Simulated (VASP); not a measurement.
Consider the following.

```
Sn
1.0
    0.00000     3.36456     3.36456
    3.36456     0.00000     3.36456
    3.36456     3.36456     0.00000
Sn
2
Cartesian
  0.00000   0.00000   0.00000
  1.68228   1.68228   1.68228
```

Calculation: RPBE GGA, VASP's PBE PAW potentials (set 64) (plane waves; VASP). Run without spin–orbit coupling, with 520 eV cut-off, Gaussian smearing of 0.050 eV, potentials Sn_d.

Problem. Give the energies of bands 12 to 17 at the high-symmetry points, in eV from the Fermi level.

Solution. 
```json
[
 {"band": "12", "Γ": "-1.29", "X": "-7.15", "U": "-6.71", "L": "-5.90", "W": "-7.11"},
 {"band": "13", "Γ": "0.08", "X": "-2.12", "U": "-2.88", "L": "-0.96", "W": "-2.59"},
 {"band": "14", "Γ": "0.08", "X": "-2.12", "U": "-1.81", "L": "-0.96", "W": "-2.59"},
 {"band": "15", "Γ": "0.08", "X": "1.01", "U": "1.22", "L": "-0.13", "W": "3.14"},
 {"band": "16", "Γ": "2.15", "X": "1.01", "U": "3.24", "L": "3.20", "W": "3.14"},
 {"band": "17", "Γ": "2.15", "X": "7.07", "U": "5.38", "L": "3.20", "W": "4.07"}
]
```

It has no gap at this level: it comes out as a metal or semimetal.

The compound is Sn in the diamond structure, grey tin, stable below 13 °C. It was relaxed first, which changed the volume by +12 %.
